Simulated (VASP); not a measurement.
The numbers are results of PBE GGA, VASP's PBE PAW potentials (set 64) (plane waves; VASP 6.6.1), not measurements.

VASP ran on this input.

INCAR:
```
SYSTEM  =  Mg2Si
PREC  =  Accurate; ENCUT  =  300; LREAL  =  F
LASPH  =  T
EDIFF  =  1E-6; NELM  =  100; ALGO  =  Normal
ISMEAR  =  -1; SIGMA  =  0.01
GGA  =  PE
ISIF  =  2
LWAVE  =  F; LCHARG  =  F
```

**KPOINTS**
```
Automatic mesh
0
Gamma
3 3 3
0 0 0
```

POSCAR:
```
Mg2Si
4.5863550
  0.0000000000   0.7071068419   0.7071068419
  0.7071068419   0.0000000000   0.7071068419
  0.7071068419   0.7071068419   0.0000000000
Mg Si
2 1
Cartesian
  0.3535534210   0.3535534210   0.3535534210
  1.0606602629   1.0606602629   1.0606602629
  0.0000000000   0.0000000000   0.0000000000
```

POTCAR, in this order: Mg Si (PBE.64 set). Program: vasp_std.

Task: What does the run give for the energy per atom (σ→0), pressure?

Result: 
| Quantity | Result |
|---|---|
| energy per atom (σ→0) | -2.789 eV/atom |
| pressure | -2.90 GPa |

File OSZICAR:
```
...
DAV:   7    -0.836574750968E+01    0.88055E-01   -0.52349E-01    80   0.323E+00    0.982E-01
DAV:   8    -0.836694432191E+01   -0.11968E-02   -0.15864E-02    64   0.924E-01    0.242E-01
DAV:   9    -0.836695613638E+01   -0.11814E-04   -0.22302E-04   104   0.112E-01    0.188E-01
DAV:  10    -0.836716574677E+01   -0.20961E-03   -0.63518E-04    72   0.135E-01    0.945E-02
DAV:  11    -0.836714830778E+01    0.17439E-04   -0.26224E-05    64   0.271E-02    0.585E-02
DAV:  12    -0.836714179505E+01    0.65127E-05   -0.43755E-05    64   0.306E-02    0.730E-03
DAV:  13    -0.836714187076E+01   -0.75716E-07   -0.11250E-06    88   0.746E-03
   1 F= -.83671419E+01 E0= -.83671419E+01  d E =-.373254E-12
```

The structure comes from a computed database's Mg2Si entry; how it stands against other phases isn't given here. The cell was scaled up from its equilibrium size and not relaxed, so the negative pressure mostly reflects this stretch. The k-mesh is coarse (spacing up to 0.56 per Å, 2π included), so the numbers may not be converged in it. The run is one of a series of settings (KPOINTS 3×3×3 Γ-centred mesh against the base run), some of them coarse on purpose.
